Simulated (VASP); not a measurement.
Computed with PBEsol GGA, VASP's PBE PAW potentials (set 64) (plane waves; VASP).

The input files of a VASP run:

File POSCAR:
```
Pd
1
    0.0000000000     1.9223245026     1.9223245026
    1.9223245026     0.0000000000     1.9223245026
    1.9223245026     1.9223245026     0.0000000000
Pd
1
Direct
  0.0000000000   0.0000000000   0.0000000000
```

**INCAR**
```
SYSTEM = Pd
PREC = Accurate; ENCUT = 500; LREAL = .FALSE.
LASPH = .TRUE.
EDIFF = 1E-6; NELM = 100; ALGO = Normal
LMAXMIX = 4
ISMEAR = 1; SIGMA = 0.1
GGA = PS
IBRION = 2; NSW = 40; ISIF = 3
EDIFFG = -0.02; PSTRESS = 50
LWAVE = .FALSE.; LCHARG = .FALSE.
```

**KPOINTS**
```
Automatic mesh
0
Gamma
16 16 16
0 0 0
```

POTCAR, in this order: Pd (PBE.64 set). Program: vasp_std.

Problem. Predict the energy per atom (σ→0, without the PV term) and band gap (on the k-mesh).

Solution. 
* **energy per atom (σ→0)**: -5.954 eV/atom
* **band gap (on the k-mesh)**: none (metal, semimetal or under 0.01 eV)

File OSZICAR:
```
...
DAV:   5    -0.634343767036E+01   -0.17880E-04   -0.17879E-04  3038   0.113E-01    0.926E+00
DAV:   6    -0.597476691399E+01    0.36867E+00   -0.16445E+00  2670   0.122E+01    0.418E+00
DAV:   7    -0.595978458235E+01    0.14982E-01   -0.12959E-02  2981   0.103E+00    0.218E+00
DAV:   8    -0.595445483951E+01    0.53297E-02   -0.14365E-03  2818   0.320E-01    0.760E-02
DAV:   9    -0.595445736038E+01   -0.25209E-05   -0.10302E-05  3719   0.351E-02    0.133E-02
DAV:  10    -0.595446129123E+01   -0.39308E-05   -0.14324E-06  2926   0.105E-02    0.181E-03
DAV:  11    -0.595446125409E+01    0.37138E-07   -0.18977E-08  1392   0.132E-03
   1 F= -.55110880E+01 E0= -.55111260E+01  d E =-.551109E+01
```

The compound is Pd in the fcc structure. It was relaxed first under an external pressure of 5 GPa. With PSTRESS set, the F and E0 on the last line of OSZICAR include the PV term, so they are enthalpies and lie above the energy per atom given in the solution.
